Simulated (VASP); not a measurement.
# YP (Pm-3m) in VASP: notebook

YP is run at these levels: PBE, LDA; tasks: single point.

All numbers are computed with VASP 6.6.1; they aren't measurements. Logs are shortened: lines on timing, memory, paths and dates and some standing lists are left out, and cuts for length are marked.

### 1 The cell of the first run

The structure is cubic, space group Pm-3m (No. 221). Conventional cell: a = 3.476 Å, b = 3.476 Å, c = 3.476 Å, α = 90.00°, β = 90.00°, γ = 90.00°. Within 4.0 Å of Y (site symmetry m-3m) lie 8 P at 3.01 Å and 6 Y at 3.48 Å. P (site symmetry m-3m) has 8 Y at 3.01 Å and 6 P at 3.48 Å within 4.0 Å.

### 2 Single point, PBE

INCAR reads:

```
PREC = Accurate ; ENCUT = 500
EDIFF = 1E-6 ; ISMEAR = -1
SIGMA = 0.5 ; LREAL = F
LASPH = T ; NELM = 120
ALGO = Normal ; ISIF = 2
LWAVE = F ; LCHARG = T
GGA = PE ; LELF = T
LVHAR = T ; NBANDS = 15
GGA_COMPAT = F
```

KPOINTS reads:

```
Automatic mesh
0
Gamma
  6 6 6
```

POSCAR reads:

```
YP
1.0
    3.4760620265      0.0000000000      0.0000000000
    0.0000000000      3.4760620265      0.0000000000
    0.0000000000      0.0000000000      3.4760620265
Y P
1 1
Direct
    0.0000000000      0.0000000000      0.0000000000
    0.5000000000      0.5000000000      0.5000000000
```

Potentials or basis: VASP PAW PBE potentials, release 64 (Y_sv, P).

The run is started by

```sh
cat potpaw_PBE.64/Y_sv/POTCAR potpaw_PBE.64/P/POTCAR > POTCAR
mpirun -np 1 vasp_std > vasp.out
```

OUTCAR:

```text
PREC = Accurate
   ENCUT = 500
   EDIFF = 1E-6
   ISMEAR = -1
   LREAL = F
   LASPH = T
   NELM = 120
   ISIF = 2
   GGA = PE

 ion  position               nearest neighbor table
   1  0.000  0.000  0.000-   2 3.01   2 3.01   2 3.01   2 3.01   2 3.01   2 3.01   2 3.01   2 3.01

   2  0.500  0.500  0.500-   1 3.01   1 3.01   1 3.01   1 3.01   1 3.01   1 3.01   1 3.01   1 3.01

  LATTYP: Found a simple cubic cell.
 ALAT       =     3.4760620265

  Lattice vectors:

 A1 = (   3.4760620265,   0.0000000000,   0.0000000000)
 A2 = (   0.0000000000,   3.4760620265,   0.0000000000)
 A3 = (   0.0000000000,   0.0000000000,   3.4760620265)

Analysis of symmetry for initial positions (statically):
=====================================================================
 Subroutine PRICEL returns:
 Original cell was already a primitive cell.

 Routine SETGRP: Setting up the symmetry group for a
 simple cubic supercell.

 Subroutine GETGRP returns: Found 48 space group operations
 (whereof 48 operations were pure point group operations)
 out of a pool of 48 trial point group operations.

The static configuration has the point symmetry O_h .

Analysis of symmetry for dynamics (positions and initial velocities):
=====================================================================
 Subroutine PRICEL returns:
 Original cell was already a primitive cell.

 Routine SETGRP: Setting up the symmetry group for a
 simple cubic supercell.

 Subroutine GETGRP returns: Found 48 space group operations
 (whereof 48 operations were pure point group operations)
 out of a pool of 48 trial point group operations.

The dynamic configuration has the point symmetry O_h .

 Subroutine INISYM returns: Found 48 space group operations
 (whereof 48 operations are pure point group operations),
 and found     1 'primitive' translations

----------------------------------------------------------------------------------------

                                     Primitive cell

  volume of cell :      42.0013

  direct lattice vectors                    reciprocal lattice vectors
     3.476062027  0.000000000  0.000000000     0.287681863  0.000000000  0.000000000
     0.000000000  3.476062027  0.000000000     0.000000000  0.287681863  0.000000000
     0.000000000  0.000000000  3.476062027     0.000000000  0.000000000  0.287681863

  length of vectors
     3.476062027  3.476062027  3.476062027     0.287681863  0.287681863  0.287681863

  position of ions in fractional coordinates (direct lattice)
     0.000000000  0.000000000  0.000000000
     0.500000000  0.500000000  0.500000000

  ion indices of the primitive-cell ions
   primitive index   ion index
                 1           1
                 2           2

----------------------------------------------------------------------------------------

 KPOINTS: Automatic mesh

Automatic generation of k-mesh.
 Grid dimensions read from file:
 generate k-points for:    6    6    6

 Generating k-lattice:

  Cartesian coordinates                     Fractional coordinates (reciprocal lattice)
     0.047946977  0.000000000  0.000000000     0.166666667  0.000000000  0.000000000
     0.000000000  0.047946977  0.000000000     0.000000000  0.166666667  0.000000000
     0.000000000  0.000000000  0.047946977     0.000000000  0.000000000  0.166666667

  Length of vectors
     0.047946977  0.047946977  0.047946977

  Shift w.r.t. Gamma in fractional coordinates (k-lattice)
     0.000000000  0.000000000  0.000000000

 Subroutine IBZKPT returns following result:
 ===========================================

 Found     20 irreducible k-points:

 Following reciprocal coordinates:
            Coordinates               Weight
  0.000000  0.000000  0.000000      1.000000
  0.166667  0.000000  0.000000      6.000000
  0.333333  0.000000  0.000000      6.000000
  0.500000  0.000000  0.000000      3.000000
  0.166667  0.166667  0.000000     12.000000
  0.333333  0.166667  0.000000     24.000000
[... 12 lines left out ...]
  0.500000  0.500000  0.333333      6.000000
  0.500000  0.500000  0.500000      1.000000
   k-points           NKPTS =     20   k-points in BZ     NKDIM =     20   number of bands    NBANDS=     15
   number of dos      NEDOS =    301   number of ions     NIONS =      2
   total plane-waves  NPLWV =  21952
   dimension x,y,z NGX =    28 NGY =   28 NGZ =   28
   dimension x,y,z NGXF=    56 NGYF=   56 NGZF=   56
   ions per type =               1   1
   NGX,Y,Z   is equivalent  to a cutoff of  13.39, 13.39, 13.39 a.u.
   NGXF,Y,Z  is equivalent  to a cutoff of  26.78, 26.78, 26.78 a.u.
 SYSTEM =  unknown system
   PREC   = accura    normal or accurate (medium, high low for compatibility)
   ISTART =      0    job   : 0-new  1-cont  2-samecut
   ICHARG =      2    charge: 1-file 2-atom 10-const
   ISPIN  =      1    spin polarized calculation?
   LNONCOLLINEAR =      F non collinear calculations
   LSORBIT =      F    spin-orbit coupling
   LASPH  =      T    aspherical Exc in radial PAW
   ENCUT  =  500.0 eV  36.75 Ry    6.06 a.u.   6.34  6.34  6.34*2*pi/ulx,y,z
   NELM   =    120;   NELMIN=  2; NELMDL= -5     # of ELM steps
   EDIFF  = 0.1E-05   stopping-criterion for ELM
   LREAL  =      F    real-space projection
   EDIFFG = 0.1E-04   stopping-criterion for IOM
   NSW    =      0    number of steps for IOM
   IBRION =     -1    ionic relax: 0-MD 1-quasi-New 2-CG
   NFREE  =      0    steps in history (QN), initial steepest desc. (CG)
   ISIF   =      2    stress and relaxation
   ISYM   =      2    0-nonsym 1-usesym 2-fastsym
   POTIM  = 0.5000    time-step for ionic-motion
   TEBEG  =    0.0;   TEEND  =   0.0 temperature during run
   PSTRESS=    0.0 pullay stress
   NELECT =      16.0000    total number of electrons
   NUPDOWN=      -1.0000    fix difference up-down
   EMIN   =  10.00;   EMAX   =-10.00  energy-range for DOS
   EFERMI =   0.00;   METHOD = LEGACY
   ISMEAR =    -1;   SIGMA  =   0.50  broadening in eV -4-tet -1-fermi 0-gaus
   EFERMI_NEDOS =   21; number of points for ismear=-14 and -15
   IALGO  =     38    algorithm
   IMIX   =      4    mixing-type and parameters
     AMIX     =   0.40;   BMIX     =  1.00
     AMIX_MAG =   1.60;   BMIX_MAG =  1.00
  volume/ion in A,a.u.               =      21.00       141.72
  Fermi-wavevector in a.u.,A,eV,Ry     =   1.186754  2.242640 19.162236  1.408385
  Thomas-Fermi vector in A             =   2.322920
   LORBIT       =      0    0 simple, 1 ext, 2 COOP (PROOUT), +10 PAW based schemes
   GGA     = PE    functional components
   LHFCALC =     F    Hartree Fock is set to
   AEXX    =    0.0000 exact exchange contribution
   IVDW    =     0    specifies the selected vdW correction
   LEPSILON=     F    determine dielectric tensor
   LRPA    =     F    only Hartree local field effects (RPA)
 non-spin polarized calculation
  energy-cutoff  :      500.00
  volume of cell :       42.00
 maximum number of plane-waves:      1081
 NGX is ok and might be reduce to    28
   NGX = 13   NGY = 13   NGZ = 13

 number of electron      16.0000000 magnetization

 Free energy of the ion-electron system (eV)
  ---------------------------------------------------
  ext. energy  EPLUGINS =         0.00000000
  ---------------------------------------------------
  free energy    TOTEN  =       -14.50712760 eV

  energy without entropy =      -13.50028506  energy(sigma->0) =      -14.00370633

 E-fermi :   5.7048     XC(G=0): -10.5644

 val. band max:        5.5935049528   @ k =   0.3333   0.3333   0.0000
 cond. band min:       5.7458451004   @ k =   0.3333   0.0000   0.0000
 fundamental gap:      0.1523401476
 Fermi energy:         5.7048248256

 k-point     1 :       0.0000    0.0000    0.0000
  band No.  band energies     occupation
      1     -36.8574      2.00000
      2     -16.6873      2.00000
      3     -16.6873      2.00000
      4     -16.6873      2.00000
      5      -5.5993      2.00000
      6       4.9645      1.62935
      7       4.9645      1.62935
      8       5.7803      0.92466
      9       5.7803      0.92466
     10       5.7803      0.92466
     11       9.8042      0.00055
     12       9.8660      0.00049
     13       9.8660      0.00049
     14       9.8660      0.00049
     15      15.3964      0.00000

 k-point     2 :       0.1667    0.0000    0.0000
  band No.  band energies     occupation
      1     -36.8489      2.00000
      2     -16.8098      2.00000
      3     -16.6760      2.00000
      4     -16.6760      2.00000
      5      -5.2817      2.00000
      6       3.4170      1.97961
      7       5.1889      1.47459
      8       5.4799      1.22124
      9       5.4799      1.22124
     10       6.7445      0.22224
     11       9.9942      0.00038
     12      10.2448      0.00023
     13      10.2448      0.00023
     14      10.9936      0.00005
     15      13.9051      0.00000

 k-point     3 :       0.3333    0.0000    0.0000
  band No.  band energies     occupation
      1     -36.8318      2.00000
      2     -17.0447      2.00000
      3     -16.6535      2.00000
      4     -16.6535      2.00000
      5      -4.5115      2.00000
      6       1.3619      1.99966
      7       4.9596      1.63231
      8       4.9596      1.63231
      9       5.7458      0.95900
     10       8.8021      0.00407
     11      10.2789      0.00021
     12      11.2147      0.00003
     13      11.2147      0.00003
     14      11.8621      0.00001
     15      12.2422      0.00000
[... 271 lines left out ...]
 k-point    19 :       0.5000    0.5000    0.3333
  band No.  band energies     occupation
      1     -36.7668      2.00000
      2     -17.0119      2.00000
      3     -17.0119      2.00000
      4     -16.8991      2.00000
      5      -2.9949      2.00000
      6       1.6819      1.99936
      7       1.6819      1.99936
      8       2.4421      1.99707
      9       7.9548      0.02198
     10       9.2527      0.00166
     11       9.2527      0.00166
     12      11.8757      0.00001
     13      12.4873      0.00000
     14      12.7812      0.00000
     15      13.8396      0.00000

 k-point    20 :       0.5000    0.5000    0.5000
  band No.  band energies     occupation
      1     -36.7589      2.00000
      2     -16.9945      2.00000
      3     -16.9945      2.00000
      4     -16.9945      2.00000
      5      -2.5368      2.00000
      6       1.4243      1.99962
      7       1.4243      1.99962
      8       1.4243      1.99962
      9       9.8760      0.00048
     10       9.8760      0.00048
     11       9.8760      0.00048
     12      11.9150      0.00001
     13      11.9150      0.00001
     14      13.0154      0.00000
     15      13.0154      0.00000

------------------------ aborting loop because EDIFF is reached ----------------------------------------

  FORCE on cell =-STRESS in cart. coord.  units (eV):
  Direction    XX          YY          ZZ          XY          YZ          ZX
  --------------------------------------------------------------------------------------
  -------------------------------------------------------------------------------------
  Total        0.0816922      0.0816922      0.0816922      0.0000000      0.0000000     -0.0000000
  in kB        3.1162224      3.1162224      3.1162224      0.0000000      0.0000000     -0.0000000
  external PRESSURE =       3.1162224 kB  Pullay stress =       0.0000000 kB

 VOLUME and BASIS-vectors are now :
 -----------------------------------------------------------------------------
  energy-cutoff  :      500.00
  volume of cell :       42.00
      direct lattice vectors                 reciprocal lattice vectors
     3.476062027  0.000000000  0.000000000     0.287681863  0.000000000  0.000000000
     0.000000000  3.476062027  0.000000000     0.000000000  0.287681863  0.000000000
     0.000000000  0.000000000  3.476062027     0.000000000  0.000000000  0.287681863

 POSITION                                       TOTAL-FORCE (eV/Angst)
 -----------------------------------------------------------------------------------
      0.00000      0.00000      0.00000         0.000000      0.000000      0.000000
      1.73803      1.73803      1.73803         0.000000      0.000000      0.000000
 -----------------------------------------------------------------------------------
    total drift:                               -0.000000      0.000000      0.000000

  FREE ENERGIE OF THE ION-ELECTRON SYSTEM (eV)
  ---------------------------------------------------
  free  energy   TOTEN  =       -14.5071276011 eV

  energy  without entropy=      -13.5002850623  energy(sigma->0) =      -14.00370633
```

Wall time 18 s (1 thread of Intel Xeon Platinum 8488C (Sapphire Rapids), shared host); peak memory 0.17 GiB.

Results:

```yaml
Free_energy: -14.5071 eV
Pressure: 0.3 GPa
Band_gap_on_the_k_mesh: zero (bands 8 and 9 overlap by 0.34 eV)
```

Caveat: so wide a smearing shifts energies and pressures; the structure was generated, so it needn't be the stable form of YP; semilocal functionals underestimate gaps, and a narrow one can read as zero.

### 3 Single point, LDA

INCAR reads:

```
SYSTEM = YP
  PREC = Accurate
  ENCUT = 500
  EDIFF = 1E-6
  ISMEAR = -1
  SIGMA = 0.02
  LREAL = .FALSE.
  LASPH = .TRUE.
  NELM = 120
  ALGO = Normal
  ISIF = 2
  LWAVE = .FALSE.
  LCHARG = .TRUE.
  LELF = .TRUE.
  LVHAR = .TRUE.
  NBANDS = 15
  GGA_COMPAT = .FALSE.
```

KPOINTS reads:

```
Automatic mesh
0
G
  6 6 6
  0 0 0
```

POSCAR is that of step 2.

Potentials or basis: VASP PAW LDA potentials, release 64 (Y_sv, P).

The run is started by

```sh
cat potpaw_LDA.64/Y_sv/POTCAR potpaw_LDA.64/P/POTCAR > POTCAR
mpirun -np 1 vasp_std > vasp.out
```

It took 15 s on 1 thread of Intel Xeon Platinum 8488C (Sapphire Rapids), shared host; peak memory 0.15 GiB.

Results (log left out):

```
Free energy            : -15.2590 eV
Pressure               : -5.5 GPa
Band gap on the k mesh : zero (bands 8 and 9 overlap by 0.40 eV)
```

Levels at points of the mesh, in eV from the Fermi level:
```
           k point  band 6  band 7  band 8  band 9  band 10  band 11
(0.00, 0.00, 0.00)   -0.93   -0.93    0.22    0.22     0.22     3.93
(0.50, 0.00, 0.00)   -5.31   -0.95   -0.95    0.17     4.48     5.02
(0.50, 0.50, 0.00)   -2.98   -2.98   -0.74    1.20     1.96     1.96
(0.50, 0.50, 0.50)   -4.25   -4.25   -4.25    4.12     4.12     4.12
```

Caveat: the cell stands under tension; the structure was generated, so it needn't be the stable form of YP; semilocal functionals underestimate gaps, and a narrow one can read as zero.

### 4 Single point, PBE

INCAR reads:

```
SYSTEM = YP
PREC = Accurate
ENCUT = 500
EDIFF = 1E-6
ISMEAR = -1
SIGMA = 0.02
LREAL = .False.
LASPH = .True.
NELM = 120
ALGO = Normal
ISIF = 2
LWAVE = .False.
LCHARG = .False.
GGA = PE
NBANDS = 15
GGA_COMPAT = .False.
```

KPOINTS reads:

```
Automatic mesh
0
Gamma
  6 6 6
  0.5 0.5 0.5
```

POSCAR is that of step 3.

Potentials or basis: VASP PAW PBE potentials, release 64 (Y_sv, P).

The run is started by

```sh
cat potpaw_PBE.64/Y_sv/POTCAR potpaw_PBE.64/P/POTCAR > POTCAR
mpirun -np 1 vasp_std > vasp.out
```

It took 14 s on 1 thread of Intel Xeon Platinum 8488C (Sapphire Rapids), shared host; peak memory 0.16 GiB.

Results (log left out):

- Free energy: -14.0271 eV
- Pressure: -0.5 GPa
- Band gap on the k mesh: 0.34 eV

Levels at points of the mesh, in eV from the valence-band top:
| k point | band 5 | band 6 | band 7 | band 8 | band 9 | band 10 | band 11 | band 12 |
| --- | --- | --- | --- | --- | --- | --- | --- | --- |
| (0.08, 0.08, 0.08) | -10.84 | -1.14 | -1.14 | -0.67 | 0.86 | 0.86 | 4.11 | 4.11 |

Caveat: the structure was generated, so it needn't be the stable form of YP; semilocal functionals underestimate gaps, and a narrow one can read as zero; a shifted mesh leaves out Γ, where band edges can lie. A k mesh can miss the band edges.

### 5 Overview

| level | potentials or basis | k mesh | smearing | gap on the mesh (eV) | pressure (GPa) |
| --- | --- | --- | --- | --- | --- |
| PBE | VASP PAW PBE potentials, release 64 (Y_sv, P) | 6 × 6 × 6 | fermi-dirac 0.5 eV | none | 0.3 |
| LDA | VASP PAW LDA potentials, release 64 (Y_sv, P) | 6 × 6 × 6 | fermi-dirac 0.02 eV | none | -5.5 |
| PBE | VASP PAW PBE potentials, release 64 (Y_sv, P) | 6 × 6 × 6, shifted | fermi-dirac 0.02 eV | 0.34 | -0.5 |

Alike in all rows: task single point; no spin polarisation; cell as given; cutoff (eV) 500.

Caveats: the structure was generated, so it needn't be the stable form of YP; semilocal functionals underestimate gaps, and a narrow one can read as zero; so wide a smearing shifts energies and pressures (at least some runs); the cell stands under tension (at least some runs); a shifted mesh leaves out Γ, where band edges can lie (at least some runs).

Absolute energies hang on the potentials; compare differences alone.

The gap in the log of VASP goes by the Fermi energy; the results here count the filled bands.